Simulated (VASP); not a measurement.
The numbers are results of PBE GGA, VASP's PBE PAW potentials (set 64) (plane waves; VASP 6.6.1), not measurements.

A VASP calculation is set up with these files.

**INCAR**
```
SYSTEM = Si slab of Si/CaF2
PREC = Normal; ENCUT = 450; LREAL = Auto
LASPH = .True.; SYMPREC = 1E-4
EDIFF = 1E-5; NELM = 100; NELMIN = 4
ALGO = Normal
ISMEAR = 1; SIGMA = 0.1
GGA = PE
IBRION = 2; NSW = 70; ISIF = 2
EDIFFG = -0.03
LWAVE = .True.; LCHARG = .False.
DIPOL = 0.5 0.5 0.5
LDIPOL = .True.; IDIPOL = 3
```

File POSCAR:
```
Si slab of Si/CaF2
1
    3.8402970000     0.0000000000     0.0000000000
   -1.9201480000     3.3257950000     0.0000000000
    0.0000000000     0.0000000000    22.0550760000
Si
6
Direct
  0.6666670000   0.3333330000   0.3756000000
  0.0000000000   0.0000000000   0.3400580000
  0.3333330000   0.6666670000   0.5177710000
  0.6666670000   0.3333330000   0.4822290000
  0.0000000000   0.0000000000   0.6599420000
  0.3333330000   0.6666670000   0.6244000000
```

### KPOINTS
```
Automatic mesh
0
Gamma
7 7 1
0 0 0
```

POTCAR, in this order: Si (PBE.64 set). Program: vasp_std.

The resulting files:

**OUTCAR**
```
 ion  position               nearest neighbor table
   1  0.667  0.333  0.376-   2 2.35   2 2.35   2 2.35   4 2.35
   2  0.000  0.000  0.340-   1 2.35   1 2.35   1 2.35
   3  0.333  0.667  0.518-   4 2.35   4 2.35   4 2.35   6 2.35
   4  0.667  0.333  0.482-   3 2.35   3 2.35   3 2.35   1 2.35
   5  0.000  0.000  0.660-   6 2.35   6 2.35   6 2.35
   6  0.333  0.667  0.624-   5 2.35   5 2.35   5 2.35   3 2.35
  LATTYP: Found a hexagonal cell.
 ALAT       =     3.8402970000
 C/A-ratio  =     5.7430651848
 Subroutine PRICEL returns:
 Original cell was already a primitive cell.
 Subroutine GETGRP returns: Found 12 space group operations
The static configuration has the point symmetry D_3d.
The dynamic configuration has the point symmetry D_3d.
 Subroutine INISYM returns: Found 12 space group operations
 Subroutine IBZKPT returns following result:
 Found      8 irreducible k-points:

 Following reciprocal coordinates:
            Coordinates               Weight
  0.000000  0.000000  0.000000      1.000000
  0.142857 -0.000000  0.000000      6.000000
  0.285714 -0.000000  0.000000      6.000000
  0.428571 -0.000000  0.000000      6.000000
  0.142857  0.142857  0.000000      6.000000
  0.285714  0.142857  0.000000     12.000000
  0.428571  0.142857  0.000000      6.000000
  0.285714  0.285714  0.000000      6.000000
   k-points           NKPTS =      8   k-points in BZ     NKDIM =      8   number of bands    NBANDS=     16
   number of dos      NEDOS =    301   number of ions     NIONS =      6
   total plane-waves  NPLWV =  48000
   dimension x,y,z NGX =    20 NGY =   20 NGZ =  120
   dimension x,y,z NGXF=    40 NGYF=   40 NGZF=  240
   ions per type =               6
   PREC   = normal    normal or accurate (medium, high low for compatibility)
   ISTART =      0    job   : 0-new  1-cont  2-samecut
   ICHARG =      2    charge: 1-file 2-atom 10-const
   ISPIN  =      1    spin polarized calculation?
   LNONCOLLINEAR =      F non collinear calculations
   LSORBIT =      F    spin-orbit coupling
   INIWAV =      1    electr: 0-lowe 1-rand  2-diag
   ENCUT  =  450.0 eV  33.07 Ry    5.75 a.u.   6.64  6.64 38.15*2*pi/ulx,y,z
   NELM   =    100;   NELMIN=  4; NELMDL= -5     # of ELM steps
   EDIFF  = 0.1E-04   stopping-criterion for ELM
   LREAL  =      T    real-space projection
   NLSPLINE    = F    spline interpolate recip. space projectors
   LMAXMIX     =    2 max onsite mixed and CHGCAR
   VOSKOWN=      0    Vosko Wilk Nusair interpolation
   EDIFFG = -.3E-01   stopping-criterion for IOM
   NSW    =     70    number of steps for IOM
   NBLOCK =      1;   KBLOCK =     70    inner block; outer block
   IBRION =      2    ionic relax: 0-MD 1-quasi-New 2-CG
   NFREE  =      1    steps in history (QN), initial steepest desc. (CG)
   ISIF   =      2    stress and relaxation
   ISYM   =      2    0-nonsym 1-usesym 2-fastsym
   TEIN   =    0.0    initial temperature
   TEBEG  =    0.0;   TEEND  =   0.0 temperature during run
   SMASS  =  -3.00    Nose mass-parameter (am)
   PSTRESS=    0.0 pullay stress
   NELECT =      24.0000    total number of electrons
   EFERMI =   0.00;   METHOD = LEGACY
   ISMEAR =     1;   SIGMA  =   0.10  broadening in eV -4-tet -1-fermi 0-gaus
   IALGO  =     38    algorithm
   LDIAG  =      T    sub-space diagonalisation (order eigenvalues)
   IMIX   =      4    mixing-type and parameters
     AMIX     =   0.40;   BMIX     =  1.00
     AMIX_MAG =   1.60;   BMIX_MAG =  1.00
     AMIN     =   0.10
   GGA     = PE    functional components
   VOSKOWN =     0    Vosko Wilk Nusair interpolation
   LHFCALC =     F    Hartree Fock is set to
   LHFONE  =     F    Hartree Fock one center treatment
   AEXX    =    0.0000 exact exchange contribution
   IVDW    =     0    specifies the selected vdW correction
...
```

OSZICAR:
```
       N       E                     dE             d eps       ncg     rms          rms(c)
DAV:   1     0.106666128173E+03    0.10667E+03   -0.76754E+03   256   0.983E+02
DAV:   2    -0.236246342748E+02   -0.13029E+03   -0.12871E+03   384   0.173E+02
DAV:   3    -0.305812246299E+02   -0.69566E+01   -0.68567E+01   304   0.459E+01
DAV:   4    -0.307889271027E+02   -0.20770E+00   -0.20763E+00   448   0.928E+00
DAV:   5    -0.307910467534E+02   -0.21197E-02   -0.21196E-02   392   0.970E-01    0.798E+00
DAV:   6    -0.302669495693E+02    0.52410E+00   -0.81715E-01   352   0.369E+00    0.471E+00
DAV:   7    -0.300774064389E+02    0.18954E+00   -0.60185E-01   336   0.379E+00    0.707E-01
DAV:   8    -0.300786808884E+02   -0.12744E-02   -0.35698E-02   376   0.118E+00    0.301E-01
DAV:   9    -0.300782545240E+02    0.42636E-03   -0.52366E-03   336   0.436E-01    0.137E-01
DAV:  10    -0.300782723038E+02   -0.17780E-04   -0.13251E-03   392   0.206E-01    0.773E-02
DAV:  11    -0.300781764607E+02    0.95843E-04   -0.34878E-04   352   0.923E-02    0.338E-02
DAV:  12    -0.300781092270E+02    0.67234E-04   -0.34819E-04   368   0.787E-02    0.184E-02
DAV:  13    -0.300782321965E+02   -0.12297E-03   -0.10027E-04   320   0.433E-02    0.998E-03
DAV:  14    -0.300782479678E+02   -0.15771E-04   -0.14081E-05   304   0.160E-02    0.822E-03
DAV:  15    -0.300783096205E+02   -0.61653E-04   -0.14059E-05   256   0.165E-02    0.410E-03
DAV:  16    -0.300783431501E+02   -0.33530E-04   -0.41071E-06   288   0.737E-03    0.427E-03
DAV:  17    -0.300783998473E+02   -0.56697E-04   -0.38831E-06   248   0.886E-03    0.214E-03
DAV:  18    -0.300784266797E+02   -0.26832E-04   -0.16174E-06   216   0.504E-03    0.123E-03
DAV:  19    -0.300784381731E+02   -0.11493E-04   -0.73813E-07   200   0.309E-03    0.748E-04
DAV:  20    -0.300784413908E+02   -0.32177E-05   -0.16262E-07   160   0.170E-03
   1 F= -.30078441E+02 E0= -.30076965E+02  d E =-.300784E+02
       N       E                     dE             d eps       ncg     rms          rms(c)
DAV:   1    -0.301301417462E+02   -0.51704E-01   -0.96932E-01   296   0.563E+00    0.407E-01
DAV:   2    -0.301336946091E+02   -0.35529E-02   -0.47857E-02   376   0.133E+00    0.178E-01
DAV:   3    -0.301332857351E+02    0.40887E-03   -0.27918E-03   400   0.316E-01    0.933E-02
DAV:   4    -0.301332160533E+02    0.69682E-04   -0.59431E-04   384   0.142E-01    0.265E-02
DAV:   5    -0.301332289954E+02   -0.12942E-04   -0.77304E-05   336   0.535E-02    0.137E-02
DAV:   6    -0.301332277254E+02    0.12700E-05   -0.43044E-06   168   0.149E-02
   2 F= -.30133228E+02 E0= -.30133000E+02  d E =-.547863E-01
       N       E                     dE             d eps       ncg     rms          rms(c)
DAV:   1    -0.301384908286E+02   -0.52618E-02   -0.14693E-01   288   0.218E+00    0.147E-01
DAV:   2    -0.301390090709E+02   -0.51824E-03   -0.78327E-03   384   0.525E-01    0.579E-02
DAV:   3    -0.301390019497E+02    0.71211E-05   -0.42711E-04   392   0.119E-01    0.341E-02
DAV:   4    -0.301389994341E+02    0.25156E-05   -0.42454E-05   360   0.428E-02
   3 F= -.30138999E+02 E0= -.30139192E+02  d E =-.605580E-01
       N       E                     dE             d eps       ncg     rms          rms(c)
DAV:   1    -0.301391053007E+02   -0.10335E-03   -0.46232E-03   288   0.387E-01    0.263E-02
DAV:   2    -0.301391223836E+02   -0.17083E-04   -0.24123E-04   368   0.918E-02    0.111E-02
DAV:   3    -0.301391237890E+02   -0.14054E-05   -0.96259E-06   216   0.210E-02    0.604E-03
DAV:   4    -0.301391260786E+02   -0.22896E-05   -0.30901E-06   184   0.137E-02
   4 F= -.30139126E+02 E0= -.30139403E+02  d E =-.606847E-01
       N       E                     dE             d eps       ncg     rms          rms(c)
DAV:   1    -0.301421459739E+02   -0.30222E-02   -0.36719E-02   304   0.123E+00    0.975E-02
DAV:   2    -0.301422187156E+02   -0.72742E-04   -0.24682E-03   416   0.296E-01    0.428E-02
DAV:   3    -0.301422179697E+02    0.74593E-06   -0.12903E-04   352   0.678E-02    0.194E-02
DAV:   4    -0.301422140890E+02    0.38807E-05   -0.68988E-06   272   0.179E-02
   5 F= -.30142214E+02 E0= -.30142171E+02  d E =-.308801E-02
       N       E                     dE             d eps       ncg     rms          rms(c)
DAV:   1    -0.301427936818E+02   -0.57571E-03   -0.16693E-02   312   0.830E-01    0.674E-02
DAV:   2    -0.301428303016E+02   -0.36620E-04   -0.11545E-03   416   0.201E-01    0.288E-02
DAV:   3    -0.301428303775E+02   -0.75851E-07   -0.59116E-05   344   0.459E-02    0.132E-02
DAV:   4    -0.301428287475E+02    0.16300E-05   -0.34062E-06   240   0.126E-02
   6 F= -.30142829E+02 E0= -.30142600E+02  d E =-.370267E-02
```

### OUTCAR
```
------------------------ aborting loop because EDIFF is reached ----------------------------------------
  FORCE on cell =-STRESS in cart. coord.  units (eV):
  Direction    XX          YY          ZZ          XY          YZ          ZX
  --------------------------------------------------------------------------------------
  Total        1.3838704      1.3838706      0.0799721      0.0000002      0.0000000      0.0000000
  in kB        7.8711311      7.8711323      0.4548628      0.0000012      0.0000000      0.0000000
  external PRESSURE =       5.3990421 kB  Pullay stress =       0.0000000 kB
  volume of cell :      281.69
      direct lattice vectors                 reciprocal lattice vectors
     3.840297000  0.000000000  0.000000000     0.260396527  0.150339955  0.000000000
    -1.920148000  3.325795000  0.000000000     0.000000000  0.300679988  0.000000000
     0.000000000  0.000000000 22.055076000     0.000000000  0.000000000  0.045341036
 POSITION                                       TOTAL-FORCE (eV/Angst)
 -----------------------------------------------------------------------------------
      1.92015      1.10860      8.22295         0.000000      0.000000     -0.000864
     -1.92015      3.32579      7.53527        -0.000000     -0.000000     -0.014832
     -0.00000      2.21720     11.40957        -0.000000     -0.000000      0.005359
      1.92015      1.10860     10.64550         0.000000      0.000000     -0.005359
      0.00000      0.00000     14.51981        -0.000000      0.000000      0.014832
     -0.00000      2.21720     13.83213        -0.000000      0.000000      0.000864
 -----------------------------------------------------------------------------------
    total drift:                                0.000000     -0.000000     -0.000000
  FREE ENERGIE OF THE ION-ELECTRON SYSTEM (eV)
  ---------------------------------------------------
  free  energy   TOTEN  =       -30.1428287475 eV

  energy  without entropy=      -30.1421420454  energy(sigma->0) =      -30.14259985

 reached required accuracy - stopping structural energy minimisation
```
(Selected blocks of OUTCAR.)

### CONTCAR
```
Si slab of Si/CaF2
   1.00000000000000
     3.8402970000000001    0.0000000000000000    0.0000000000000000
    -1.9201480000000000    3.3257949999999998    0.0000000000000000
     0.0000000000000000    0.0000000000000000   22.0550759999999997
  Si
     6
Direct
     0.6666669999999968    0.3333330000000032    0.3728368633799706
     0.0000000000000000    1.0000000000000000    0.3416568628388268
     0.3333330000000032    0.6666669999999968    0.5173218263178494
     0.6666669999999968    0.3333330000000032    0.4826781736821505
     0.0000000000000000    0.0000000000000000    0.6583431371611731
     0.3333330000000032    0.6666669999999968    0.6271631366200294
```

The cell is a thin slab with vacuum, built from Si (diamond) with its hexagonal bilayers parallel to the surface. Both faces are bare and unreconstructed, and the run is without spin polarization. The small cell and its symmetry rule out the reconstruction that real silicon surfaces of this orientation show, so the relaxed film is an idealized one, not the ground state of the surface.
